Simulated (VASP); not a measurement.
# AlAs (F-43m) in VASP: single point with PBE

Aim: the single point of AlAs with PBE.

Everything below comes from runs of VASP 6.6.1. Logs are shortened: lines on timing, memory, paths and dates and some standing lists are left out, and cuts for length are marked.

## 1. The cell of the first run

Symmetry: F-43m, No. 216, cubic system. Conventional cell: a = 5.653 Å, b = 5.653 Å, c = 5.653 Å, α = 90.00°, β = 90.00°, γ = 90.00°. Al (site symmetry -43m) has 4 As at 2.45 Å within 3.2 Å. Within 3.2 Å of As (site symmetry -43m) lie 4 Al at 2.45 Å.

## 2. Single point, PBE

Contents of INCAR:

```
SYSTEM = AlAs
ALGO = Normal
EDIFF = 1E-6
ENCUT = 500
GGA = PE
GGA_COMPAT = .False.
ISIF = 2
ISMEAR = 0
LASPH = .True.
LCHARG = .False.
LREAL = .False.
LUSENCCL = .False.
LWAVE = .False.
NBANDS = 11
NELM = 120
PREC = Accurate
SIGMA = 0.01
```

Contents of KPOINTS:

```
k-points
0
Gamma
  6 6 6
  0 0 0
```

Contents of POSCAR:

```
AlAs
1.0
    0.0000000000      2.8265000000      2.8265000000
    2.8265000000      0.0000000000      2.8265000000
    2.8265000000      2.8265000000      0.0000000000
Al As
1 1
Direct
    0.0000000000      0.0000000000      0.0000000000
    0.2500000000      0.2500000000      0.2500000000
```

Potentials or basis: VASP PAW PBE potentials, release 64 (Al, As).

The run is started by

```console
$ cat potpaw_PBE.64/Al/POTCAR potpaw_PBE.64/As/POTCAR > POTCAR
$ mpirun -np 1 vasp_std > vasp.out
```

OUTCAR:

```text
SYSTEM = AlAs
   EDIFF = 1E-6
   ENCUT = 500
   GGA = PE
   ISIF = 2
   ISMEAR = 0
   LASPH = .True.
   LREAL = .False.
   NELM = 120
   PREC = Accurate

 ion  position               nearest neighbor table
   1  0.000  0.000  0.000-   2 2.45   2 2.45   2 2.45   2 2.45
   2  0.250  0.250  0.250-   1 2.45   1 2.45   1 2.45   1 2.45

  LATTYP: Found a face centered cubic cell.
 ALAT       =     5.6530000000

  Lattice vectors:

 A1 = (   0.0000000000,   2.8265000000,   2.8265000000)
 A2 = (   2.8265000000,   0.0000000000,   2.8265000000)
 A3 = (   2.8265000000,   2.8265000000,   0.0000000000)

Analysis of symmetry for initial positions (statically):
=====================================================================
 Subroutine PRICEL returns:
 Original cell was already a primitive cell.

 Routine SETGRP: Setting up the symmetry group for a
 face centered cubic supercell.

 Subroutine GETGRP returns: Found 24 space group operations
 (whereof 24 operations were pure point group operations)
 out of a pool of 48 trial point group operations.

The static configuration has the point symmetry T_d .

Analysis of symmetry for dynamics (positions and initial velocities):
=====================================================================
 Subroutine PRICEL returns:
 Original cell was already a primitive cell.

 Routine SETGRP: Setting up the symmetry group for a
 face centered cubic supercell.

 Subroutine GETGRP returns: Found 24 space group operations
 (whereof 24 operations were pure point group operations)
 out of a pool of 48 trial point group operations.

The dynamic configuration has the point symmetry T_d .

 Subroutine INISYM returns: Found 24 space group operations
 (whereof 24 operations are pure point group operations),
 and found     1 'primitive' translations

----------------------------------------------------------------------------------------

                                     Primitive cell

  volume of cell :      45.1624

  direct lattice vectors                    reciprocal lattice vectors
     0.000000000  2.826500000  2.826500000    -0.176897223  0.176897223  0.176897223
     2.826500000  0.000000000  2.826500000     0.176897223 -0.176897223  0.176897223
     2.826500000  2.826500000  0.000000000     0.176897223  0.176897223 -0.176897223

  length of vectors
     3.997274634  3.997274634  3.997274634     0.306394977  0.306394977  0.306394977

  position of ions in fractional coordinates (direct lattice)
     0.000000000  0.000000000  0.000000000
     0.250000000  0.250000000  0.250000000

  ion indices of the primitive-cell ions
   primitive index   ion index
                 1           1
                 2           2

----------------------------------------------------------------------------------------

 KPOINTS: k-points

Automatic generation of k-mesh.
 Grid dimensions read from file:
 generate k-points for:    6    6    6

 Generating k-lattice:

  Cartesian coordinates                     Fractional coordinates (reciprocal lattice)
    -0.029482870  0.029482870  0.029482870     0.166666667  0.000000000  0.000000000
     0.029482870 -0.029482870  0.029482870     0.000000000  0.166666667  0.000000000
     0.029482870  0.029482870 -0.029482870     0.000000000  0.000000000  0.166666667

  Length of vectors
     0.051065830  0.051065830  0.051065830

  Shift w.r.t. Gamma in fractional coordinates (k-lattice)
     0.000000000  0.000000000  0.000000000

 Subroutine IBZKPT returns following result:
 ===========================================

 Found     16 irreducible k-points:

 Following reciprocal coordinates:
            Coordinates               Weight
  0.000000  0.000000  0.000000      1.000000
  0.166667  0.000000  0.000000      8.000000
  0.333333  0.000000  0.000000      8.000000
  0.500000  0.000000  0.000000      4.000000
  0.166667  0.166667  0.000000      6.000000
  0.333333  0.166667  0.000000     24.000000
[... 8 lines left out ...]
 -0.333333  0.333333  0.166667     24.000000
 -0.333333  0.500000  0.166667     12.000000
   k-points           NKPTS =     16   k-points in BZ     NKDIM =     16   number of bands    NBANDS=     11
   number of dos      NEDOS =    301   number of ions     NIONS =      2
   total plane-waves  NPLWV =  27000
   dimension x,y,z NGX =    30 NGY =   30 NGZ =   30
   dimension x,y,z NGXF=    60 NGYF=   60 NGZF=   60
   ions per type =               1   1
   NGX,Y,Z   is equivalent  to a cutoff of  12.48, 12.48, 12.48 a.u.
   NGXF,Y,Z  is equivalent  to a cutoff of  24.95, 24.95, 24.95 a.u.
 SYSTEM =  AlAs
   PREC   = accura    normal or accurate (medium, high low for compatibility)
   ISTART =      0    job   : 0-new  1-cont  2-samecut
   ICHARG =      2    charge: 1-file 2-atom 10-const
   ISPIN  =      1    spin polarized calculation?
   LNONCOLLINEAR =      F non collinear calculations
   LSORBIT =      F    spin-orbit coupling
   LASPH  =      T    aspherical Exc in radial PAW
   ENCUT  =  500.0 eV  36.75 Ry    6.06 a.u.   7.29  7.29  7.29*2*pi/ulx,y,z
   NELM   =    120;   NELMIN=  2; NELMDL= -5     # of ELM steps
   EDIFF  = 0.1E-05   stopping-criterion for ELM
   LREAL  =      F    real-space projection
   EDIFFG = 0.1E-04   stopping-criterion for IOM
   NSW    =      0    number of steps for IOM
   IBRION =     -1    ionic relax: 0-MD 1-quasi-New 2-CG
   NFREE  =      0    steps in history (QN), initial steepest desc. (CG)
   ISIF   =      2    stress and relaxation
   ISYM   =      2    0-nonsym 1-usesym 2-fastsym
   POTIM  = 0.5000    time-step for ionic-motion
   TEBEG  =    0.0;   TEEND  =   0.0 temperature during run
   PSTRESS=    0.0 pullay stress
   NELECT =       8.0000    total number of electrons
   NUPDOWN=      -1.0000    fix difference up-down
   EMIN   =  10.00;   EMAX   =-10.00  energy-range for DOS
   EFERMI =   0.00;   METHOD = LEGACY
   ISMEAR =     0;   SIGMA  =   0.01  broadening in eV -4-tet -1-fermi 0-gaus
   EFERMI_NEDOS =   21; number of points for ismear=-14 and -15
   IALGO  =     38    algorithm
   IMIX   =      4    mixing-type and parameters
     AMIX     =   0.40;   BMIX     =  1.00
     AMIX_MAG =   1.60;   BMIX_MAG =  1.00
  volume/ion in A,a.u.               =      22.58       152.39
  Fermi-wavevector in a.u.,A,eV,Ry     =   0.919417  1.737446 11.501379  0.845328
  Thomas-Fermi vector in A             =   2.044608
   LORBIT       =      0    0 simple, 1 ext, 2 COOP (PROOUT), +10 PAW based schemes
   GGA     = PE    functional components
   LHFCALC =     F    Hartree Fock is set to
   AEXX    =    0.0000 exact exchange contribution
   IVDW    =     0    specifies the selected vdW correction
   LEPSILON=     F    determine dielectric tensor
   LRPA    =     F    only Hartree local field effects (RPA)
 non-spin polarized calculation
 Gauss-broadening in eV      SIGMA  =   0.01
  energy-cutoff  :      500.00
  volume of cell :       45.16
 maximum number of plane-waves:      1167
 NGX is ok and might be reduce to    30
   NGX = 15   NGY = 15   NGZ = 15

 number of electron       8.0000000 magnetization

 Free energy of the ion-electron system (eV)
  ---------------------------------------------------
  ext. energy  EPLUGINS =         0.00000000
  ---------------------------------------------------
  free energy    TOTEN  =        -9.35944495 eV

  energy without entropy =       -9.35944495  energy(sigma->0) =       -9.35944495

 E-fermi :   4.0300     XC(G=0):  -9.0552

 val. band max:        3.9299476003   @ k =   0.0000   0.0000   0.0000
 cond. band min:       5.3540307276   @ k =   0.5000   0.5000   0.0000
 fundamental gap:      1.4240831273
 Fermi energy:         4.0299940282

 k-point     1 :       0.0000    0.0000    0.0000
  band No.  band energies     occupation
      1      -7.9582      2.00000
      2       3.9299      2.00000
      3       3.9299      2.00000
      4       3.9299      2.00000
      5       6.0232      0.00000
      6       8.2205      0.00000
      7       8.2205      0.00000
      8       8.2205      0.00000
      9      12.8209      0.00000
     10      12.9461      0.00000
     11      12.9461      0.00000

 k-point     2 :       0.1667    0.0000    0.0000
  band No.  band energies     occupation
      1      -7.6883      2.00000
      2       1.8310      2.00000
      3       3.6654      2.00000
      4       3.6654      2.00000
      5       6.7780      0.00000
      6       8.6586      0.00000
      7       8.6586      0.00000
      8       9.1441      0.00000
      9      12.1624      0.00000
     10      12.1624      0.00000
     11      13.6869      0.00000

 k-point     3 :       0.3333    0.0000    0.0000
  band No.  band energies     occupation
      1      -7.0042      2.00000
      2      -0.5766      2.00000
      3       3.2632      2.00000
      4       3.2632      2.00000
      5       6.3140      0.00000
      6       8.7935      0.00000
      7       8.7935      0.00000
      8      11.4517      0.00000
      9      12.9804      0.00000
     10      12.9804      0.00000
     11      13.3178      0.00000

 k-point     4 :       0.5000    0.0000    0.0000
  band No.  band energies     occupation
      1      -6.5265      2.00000
      2      -1.6629      2.00000
      3       3.1010      2.00000
      4       3.1010      2.00000
      5       6.0866      0.00000
      6       8.6092      0.00000
      7       8.6092      0.00000
      8      11.6860      0.00000
      9      15.1595      0.00000
     10      15.5064      0.00000
     11      15.5064      0.00000
[... 127 lines left out ...]
 k-point    14 :       0.5000    0.3333    0.1667
  band No.  band energies     occupation
      1      -6.4738      2.00000
      2      -0.7212      2.00000
      3       1.1948      2.00000
      4       2.2733      2.00000
      5       7.5984      0.00000
      6       8.4929      0.00000
      7       9.0903      0.00000
      8      11.8712      0.00000
      9      13.2193      0.00000
     10      14.6518      0.00000
     11      16.9704      0.00000

 k-point    15 :      -0.3333    0.3333    0.1667
  band No.  band energies     occupation
      1      -6.1092      2.00000
      2      -1.2101      2.00000
      3       0.7411      2.00000
      4       1.8912      2.00000
      5       7.8648      0.00000
      6       8.5257      0.00000
      7      10.6589      0.00000
      8      11.3492      0.00000
      9      12.2992      0.00000
     10      15.4396      0.00000
     11      16.7352      0.00000

 k-point    16 :      -0.3333    0.5000    0.1667
  band No.  band energies     occupation
      1      -5.9466      2.00000
      2      -1.2799      2.00000
      3       0.9780      2.00000
      4       1.2254      2.00000
      5       7.0984      0.00000
      6       8.0494      0.00000
      7      11.0709      0.00000
      8      11.7731      0.00000
      9      14.5521      0.00000
     10      16.2546      0.00000
     11      16.5300      0.00000

------------------------ aborting loop because EDIFF is reached ----------------------------------------

  FORCE on cell =-STRESS in cart. coord.  units (eV):
  Direction    XX          YY          ZZ          XY          YZ          ZX
  --------------------------------------------------------------------------------------
  -------------------------------------------------------------------------------------
  Total        0.8794375      0.8794375      0.8794375      0.0000000      0.0000000      0.0000000
  in kB       31.1988507     31.1988507     31.1988507      0.0000000      0.0000000      0.0000000
  external PRESSURE =      31.1988507 kB  Pullay stress =       0.0000000 kB

 VOLUME and BASIS-vectors are now :
 -----------------------------------------------------------------------------
  energy-cutoff  :      500.00
  volume of cell :       45.16
      direct lattice vectors                 reciprocal lattice vectors
     0.000000000  2.826500000  2.826500000    -0.176897223  0.176897223  0.176897223
     2.826500000  0.000000000  2.826500000     0.176897223 -0.176897223  0.176897223
     2.826500000  2.826500000  0.000000000     0.176897223  0.176897223 -0.176897223

 POSITION                                       TOTAL-FORCE (eV/Angst)
 -----------------------------------------------------------------------------------
      0.00000      0.00000      0.00000        -0.000000     -0.000000     -0.000000
      1.41325      1.41325      1.41325         0.000000      0.000000      0.000000
 -----------------------------------------------------------------------------------
    total drift:                               -0.000000     -0.000000     -0.000000

  FREE ENERGIE OF THE ION-ELECTRON SYSTEM (eV)
  ---------------------------------------------------
  free  energy   TOTEN  =        -9.3594449503 eV

  energy  without entropy=       -9.3594449503  energy(sigma->0) =       -9.35944495
```

Wall time 8 s (1 × NVIDIA H100 80GB with 1 thread of AMD EPYC 7R13 (Zen 3), shared host); peak memory 1.2 GiB.

Results:

```
Free energy            : -9.3594 eV
Pressure               : 3.1 GPa
Band gap on the k mesh : 1.42 eV (least direct gap 2.09 eV)
```

Caveat: the cell stands under pressure. A k mesh can miss the band edges.
